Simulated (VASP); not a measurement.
Input:

```
CELL_PARAMETERS angstrom
      3.15427     0.00000     0.00000
     -1.57714     2.73168     0.00000
      0.00000     0.00000    18.84275
ATOMIC_POSITIONS crystal
  W  0.66667 0.33333 0.50000
  S  0.33333 0.66667 0.58233
  S  0.33333 0.66667 0.41767
```

Method: PBE GGA with D3 dispersion (Becke-Johnson damping), VASP's PBE PAW potentials (set 64) (plane waves; VASP 6.6.1). Run with PREC = Normal, EDIFF = 1E-5, 400 eV cut-off, 12×12×1 Γ-centred mesh, Gaussian smearing of 0.050 eV, potentials W_sv S.

**Question.** The ions and cell shape at fixed volume are relaxed. Which structure does the run end with?

**Answer.** 
```
CELL_PARAMETERS angstrom
      3.16462     0.00000     0.00000
     -1.58231     2.74064     0.00000
      0.00000     0.00000    18.71970
ATOMIC_POSITIONS crystal
  W  0.66667 0.33333 0.50000
  S  0.33333 0.66667 0.58412
  S  0.33333 0.66667 0.41588
```

**Question.** How much energy does the relaxation gain?

**Answer.** The energy (σ→0) changes by -4.9 meV/atom, in 5 ionic steps.

The cell is a sheet with vacuum, built from WS2 (2H layered).
